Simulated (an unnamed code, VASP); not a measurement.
# AsP in two plane-wave programs, part 2 of 2

Aim: how closely do two programs agree when they are given the same cell, functional and k mesh? The cell is taken from a series of runs on this material, whose earlier steps may have relaxed, scaled, displaced or heated it; both programs get it as it stands. Other levels of theory on this material are compared in a session of their own.

VASP 6.6.1 and the unnamed code.

So far: Set-up; VASP: single point, PBE, spin-orbit coupling.

## Step 3: unnamed code: single point, PBE, spin-orbit coupling

Level of this step: the unnamed code beside VASP: Kohn-Sham DFT, plane waves, PBE, spin-orbit coupling (unnamed code).

The unnamed code runs on its fully relativistic PAW (standard-fr) files.

The same cell, functional, mesh and smearing now go to the unnamed code, which takes its cutoff from its data sets.

The input, input.yaml:

```yaml
crystal:
  lattice:
    - [3.4392873884, 0.0, 0.0]
    - [-1.7196436942, 2.9785102493, 0.0]
    - [0.0, 0.0, 34.2]
  atoms:
    - { symbol: P, position: [0.3333333333, 0.6666666667, 0.4578310758] }
    - { symbol: As, position: [0.6666666667, 0.3333333333, 0.4192374731] }
    - { symbol: P, position: [0.0, 0.0, 0.5807625269] }
    - { symbol: As, position: [0.6666666667, 0.3333333333, 0.5422908274] }
  periodic: [true, true, false]
kpoints:
  mp_grid: { grid: [6, 6, 1] }
  band_path:
    path:
      - [0.0, 0.0, 0.0]
      - [0.5, 0.0, 0.0]
      - [0.3333333333, 0.3333333333, 0.0]
      - [0.0666666667, 0.0666666667, 0.0]
      - [0.35, 0.0, 0.0]
      - [0.25, 0.0, 0.0]
    npoints: 1
hamiltonian:
  xc: pbe
scf:
  occupations: { method: fermi_dirac, width: 0.02 }
  n_extra_bands: 10
magnetization:
  noncollinear: true
  spin_orbit: true
output:
  eigenvalues: true
  forces: true
  stress: true
  write_density: true
  write_potential: true
  elf: true
  volumetric_format: npy
```

Run with:

```console
dft run input.yaml --threads 4 --pin off --max-ram 17510MiB --backend cpu --events-out ev --progress --plain --runs-dir out
```

Numbers of over 12 decimals in the logs are rounded to 6 here.

Log:

```text
scf.n_extra_bands = 10 over 40 filled bands (N_el = 40.0): the run solves 50 bands
Engine: dft, aarch64-unknown-linux-gnu
Pseudopotentials: kind: paw_fr
Pseudopotential: P, paw_fr, valence charge 5, recommended cutoff 420 eV (normal), P.paw#standard-fr
Pseudopotential: As, paw_fr, valence charge 15, recommended cutoff 420 eV (normal), As.paw#standard-fr
Functional definition: PBE
  parameter kappa = 0.804
  parameter beta = 0.066725
  exchange = pbe_x(kappa = kappa, mu = beta*pi^2/3)
  correlation = pbe_c(beta = beta)
non-collinear run that drives no moment, with spin-orbit: no starting moment large enough to seed its density (crystal.atoms[].spin), no starting occupations that ask for one, no magnetisation constraint and no magnetic field, so the semilocal B_xc is pinned to zero
Crystal: 4 atoms, lattice volume = 350.343 Å³
Basis set: ecut = 420 eV, 6823 PW (Γ), exchange–correlation on 48×48×480 points (8 copies of the dense FFT grid, shifted against one another)
Bands: 50, of which v1, the nominal top of the filled ones, is band 40 counted from 1 (39 counted from 0)
Symmetry: 6 space group operations + 6 with time reversal
Magnetic group: BNS 156.50 (UNI 1280), of the structure as read, at distance tolerance 7.0e-5 Å
k-points: 7 of 36 (time reversal used)
Projection manifold: j_resolved (fully-relativistic pseudo-atomic orbitals)
Non-local potential: P, projectors of the file, l = 0: 2, l = 1: 4, l = 2: 4
Non-local potential: As, projectors of the file, l = 0: 2, l = 1: 4, l = 2: 6, l = 3: 2
PAW form: soft (Blöchl's): semilocal exchange-correlation on the pseudo side does not see the compensation charge
PAW one-centre angular grid: P, 110 points (default); XC on 64 Gauss nodes
PAW one-centre angular grid: As, 590 points (default); XC on 64 Gauss nodes
Initial density: superposition of atomic densities (neutral atoms: chi_scale 0, normalization atom)
Initial wavefunctions: pseudopotential atomic-orbital guess
Functional: x = pbe(κ = 0.804, μ = 0.219515), c = pbe(β = 0.066725)
SCF iter   1: F=—  HF=-11223.756062 eV  |F-HF|=—  |Δ(HF+E_count)|=         —  Δρ=1.66e-2  dr2=1.33e0  dr2_m=0.00e0 (ungated)  ethr=3.10e-3  |M|=0.00e0 ∫|m|=0.00e0 μB  |m|>n=0.0e0 m-floor=0.0e0 τ_xc=0.0e0  β_m=0.30  ⟨swp⟩=11.9  Hψ=2076  notcnv=0
preconditioner: auto → Resta (q_TF=auto, 1.900 Å⁻¹)  ε∞=2.0  [insulator: Δε(μ)=0.804 eV  Ē_g=8.904 eV  σ=0.020 eV  W_gap=1.00  n_scr=20 (ndim 8)  ℏωp=8.9 eV  f_vac=0.716  D(μ)=0.00/eV (n_scr^D=0)  ε∞_Penn≈2.0  vacuum switching on, ρ_ref=5.8e-3 e/Å³]
spin=Noncollinear: Resta preconditioning applied to the charge; magnetization (m_x, m_y, m_z) channels mix plain (no charge-response kernel on spin).
SCF iter   2: F=—  HF=-11223.650964 eV  |F-HF|=—  |Δ(HF+E_count)|=   1.05e-1  Δρ=1.13e-2  dr2=6.84e-1  dr2_m=0.00e0 (ungated)  ethr=3.10e-3  |M|=0.00e0 ∫|m|=0.00e0 μB  |m|>n=0.0e0 m-floor=0.0e0 τ_xc=0.0e0  β_m=0.33  ⟨swp⟩=2.6  Hψ=486  notcnv=0  defer=36
SCF iter   3: F=—  HF=-11223.608865 eV  |F-HF|=—  |Δ(HF+E_count)|=   4.21e-2  Δρ=8.17e-3  dr2=3.52e-1  dr2_m=0.00e0 (ungated)  ethr=1.71e-3  |M|=0.00e0 ∫|m|=0.00e0 μB  |m|>n=0.0e0 m-floor=0.0e0 τ_xc=0.0e0  β_m=0.29  ⟨swp⟩=3.3  Hψ=684  notcnv=0  defer=30
SCF iter   4: F=—  HF=-11223.565618 eV  |F-HF|=—  |Δ(HF+E_count)|=   4.32e-2  Δρ=2.37e-3  dr2=1.55e-2  dr2_m=0.00e0 (ungated)  ethr=8.79e-4  |M|=0.00e0 ∫|m|=0.00e0 μB  |m|>n=0.0e0 m-floor=0.0e0 τ_xc=0.0e0  β_m=0.43  ⟨swp⟩=2.3  Hψ=515  notcnv=0  defer=32
SCF iter   5: F=—  HF=-11223.567266 eV  |F-HF|=—  |Δ(HF+E_count)|=   1.65e-3  Δρ=6.41e-4  dr2=3.95e-3  dr2_m=0.00e0 (ungated)  ethr=3.88e-5  |M|=0.00e0 ∫|m|=0.00e0 μB  |m|>n=0.0e0 m-floor=0.0e0 τ_xc=0.0e0  β_m=0.41  ⟨swp⟩=3.9  Hψ=732  notcnv=0  defer=32
SCF iter   6: F=—  HF=-11223.567017 eV  |F-HF|=—  |Δ(HF+E_count)|=   2.50e-4  Δρ=3.19e-4  dr2=5.29e-4  dr2_m=0.00e0 (ungated)  ethr=9.88e-6  |M|=0.00e0 ∫|m|=0.00e0 μB  |m|>n=0.0e0 m-floor=0.0e0 τ_xc=0.0e0  β_m=0.55  ⟨swp⟩=2.3  Hψ=436  notcnv=0  defer=32
SCF iter   7: F=—  HF=-11223.567150 eV  |F-HF|=—  |Δ(HF+E_count)|=   1.33e-4  Δρ=1.17e-4  dr2=1.48e-4  dr2_m=0.00e0 (ungated)  ethr=1.32e-6  |M|=0.00e0 ∫|m|=0.00e0 μB  |m|>n=0.0e0 m-floor=0.0e0 τ_xc=0.0e0  β_m=0.68  ⟨swp⟩=2.9  Hψ=544  notcnv=0  defer=32
SCF iter   8: F=—  HF=-11223.567147 eV  |F-HF|=—  |Δ(HF+E_count)|=   3.02e-6  Δρ=3.58e-5  dr2=4.99e-6  dr2_m=0.00e0 (ungated)  ethr=3.69e-7  |M|=0.00e0 ∫|m|=0.00e0 μB  |m|>n=0.0e0 m-floor=0.0e0 τ_xc=0.0e0  β_m=0.67  ⟨swp⟩=2.4  Hψ=472  notcnv=0  defer=32
SCF iter   9: F=—  HF=-11223.567133 eV  |F-HF|=—  |Δ(HF+E_count)|=   1.37e-5  Δρ=1.33e-5  dr2=6.29e-7  dr2_m=0.00e0 (ungated)  ethr=1.25e-8  |M|=0.00e0 ∫|m|=0.00e0 μB  |m|>n=0.0e0 m-floor=0.0e0 τ_xc=0.0e0  β_m=0.79  ⟨swp⟩=3.3  Hψ=667  notcnv=0  defer=32
SCF iter  10: F=-11223.567133 eV  HF=-11223.567133 eV  |F-HF|=9.90e-9  |Δ(HF+E_count)|=   4.13e-7  Δρ=1.73e-6  dr2=2.84e-8  dr2_m=0.00e0 (ungated)  ethr=2.50e-10  |M|=0.00e0 ∫|m|=0.00e0 μB  |m|>n=0.0e0 m-floor=0.0e0 τ_xc=0.0e0  ⟨swp⟩=24.0  Hψ=3965  notcnv=0
SCF 1 converged in 10 iterations: F = -11223.567133 eV  dr2 = 2.84e-8
  greatest PAW one-centre occupation: 0.999 electrons in one spin orbital (limit 2), on the As atom at site 3 (counted from 0), in its partial waves of l = 2
NSCF: frozen V_eff on 6 k-points
WARN: The output density's exchange-correlation potential varies sharply where the density is thin. Do not read a vacuum level from v_tot or v_xc, or from such a field of the output density. On a cell that repeats whose density bears no net charge and no dipole along the vacuum's axis use v_es (v_loc + v_h of the components); under efield.dipole_correction with no amplitude use v_es + v_field, which holds any externa [...]
SCF converged after 10 iterations
Magnetization: |M| = 0.0000 μB,  M = (+0.0000, +0.0000, +0.0000) μB
Absolute magnetization: 0.0000 μB (∫|m|)
  site 0: m = (+0.0000, +0.0000, +0.0000) μB, |m| = 0.0000 μB  (R = 0.98 Å)
  site 1: m = (+0.0000, +0.0000, +0.0000) μB, |m| = 0.0000 μB  (R = 0.98 Å)
  site 2: m = (+0.0000, +0.0000, +0.0000) μB, |m| = 0.0000 μB  (R = 0.98 Å)
  site 3: m = (+0.0000, +0.0000, +0.0000) μB, |m| = 0.0000 μB  (R = 0.98 Å)
Free energy (F): -11223.567133 eV
Harris-Foulkes:  -11223.567133 eV  (|F-HF|=9.90e-9)
Internal energy: -11223.567133 eV  (E = F + TS)
E sigma→0 (E₀):  -11223.567133 eV
Entropy (-TS):   -0.000000 eV (-0.000 meV/atom)
Fermi energy:    -4.656467 eV
--- Per-component energies (eV) ---
  E_band       = -1034.816275
  E_kinetic    = 343.188830
  E_local      = -88706.893461  (includes V_loc(G=0)·N_el)
  E_nonlocal   = -1272.111789
  E_hartree    = 44214.577990
  E_xc         = -279.821446
  E_vxc        = -277.720999  (∫ρ·V_xc dr)
  E_paw        = -4809.173003  (= ΣΔE_a)
  E_vpaw       = 449.567979  (= ΣTr[D̂ρ^β])
  E_aug_tail   = 0.000023  (compensation charges beyond the density's cutoff)
  E_ewald      = 39286.665723
  E_smearing   = -0.000000  (= −TS)
  E_closure    = -0.000000  (closes the sum)
  Σ components = -11223.567133   (vs F -11223.567133, Δ=0.00e0)
--- Forces (eV/Å), atoms counted from 1 ---
  atom   1  P     -0.00000000    -0.00000000    -0.09937201
  atom   2  As     0.00000000     0.00000000    -0.06635340
  atom   3  P      0.00000000     0.00000000     0.05758158
  atom   4  As     0.00000000    -0.00000000     0.10817150
  max |Σ_I F_I| component: 2.77e-5 eV/Å
--- 2D stress c σ (N/m, compression-positive) ---
        2.082429      -0.000000       0.000000
       -0.000000       2.082429       0.000000
        0.000000       0.000000       0.000000
  P = ½ c Tr σ = 2.0824 N/m
--- Band table (eV; the first three rows and the last of 7) ---
  k-point 0: bands = [... 36 lower, -5.4999, -5.4999, -4.9969, -4.9969, -3.1609, -3.1609, -2.4694 (-2.4694°), -2.4694 (-2.4694°), ... 6 higher]
  k-point 1: bands = [... 36 lower, -6.2876, -6.2855, -5.0025, -4.9660, -3.3795, -3.3524, -2.8435, -2.8146, ... 6 higher]
  k-point 2: bands = [... 36 lower, -6.7349, -6.6969, -6.0626, -6.0103, -4.3482, -4.3109, -3.3609, -3.3224, ... 6 higher]
  k-point 6: bands = [... 36 lower, -7.4575, -7.3950, -7.2128, -7.2102, -4.0740, -4.0187, -3.4523, -3.3893, ... 6 higher]
  ° read free of the cell's end (the report's vacuum.weakly_bound_levels)
```

The job ended after 16 s (4 threads of Arm Neoverse V2, shared host; peak memory 1.6 GiB).

## Step 4: Differences

Known differences besides the potentials themselves: spin-orbit coupling enters by fully relativistic files in the unnamed code and inside the spheres in VASP; the unnamed code cuts the interaction across the vacuum, VASP repeats the sheet with a dipole correction (LDIPOL); the data sets hold 40 valence electrons in the unnamed code (on its fully relativistic PAW (standard-fr) files) and 20 in VASP; the cutoff is 420 eV in the unnamed code and 400 eV in VASP. Total energies have different zeros and are not compared.

The two programs side by side:

```
              quantity  unnamed  VASP  difference
gap on the k mesh (eV)   0.618  0.624      -0.007
```

Forces (eV/Å; atoms numbered as in POSCAR):

| atom | unnamed code x, y, z | VASP x, y, z |
| --- | --- | --- |
| P1 | 0.000, 0.000, -0.099 | 0.000, 0.000, -0.069 |
| P2 | 0.000, 0.000, 0.058 | 0.000, 0.000, 0.091 |
| As3 | 0.000, 0.000, -0.066 | 0.000, 0.000, -0.099 |
| As4 | 0.000, 0.000, 0.108 | 0.000, 0.000, 0.078 |

The forces differ by 18 meV/Å r.m.s., which is 37.3 % of the r.m.s. force of 0.049 eV/Å (both taken over all components). A gap on the mesh is an upper bound, since the band edges may lie between its points. Where the cell holds vacuum, a pressure given here is an average over it and none of the material.

## Step 5: Results

```
r.m.s. force difference (single point, PBE, spin-orbit coupling) : 18 meV/Å
```

**Reading.** The r.m.s. force difference is 18 meV/Å (single point, PBE, spin-orbit coupling), beyond the 12 meV/Å picked in this series as the mark of a large difference. The data sets hold unlike numbers of valence electrons (40 in the unnamed code and 20 in VASP), so part of the differences may come from the potentials. What causes the difference of the single point, PBE, spin-orbit coupling pair stays open here. 7 further pairs of this series are not shown here. Such differences can come from data sets, numerical settings and the points named under the comparisons, not from the functional's error against experiment.

[Lines on the potential files, build, host, timing and source positions are cut from VASP's logs without a mark.]

[Logs are printed without paths, hosts, clocks, repeated set-up lines and the standing remarks that a program may print on its own settings, such as how far it seeks lower states.]

[Hosts, paths, dates, database ids (printed as entryN), source tags and the programs' standing remarks are cut or masked in the printed files.]

[VASP runs that did not converge can be left out without a line of their own.]
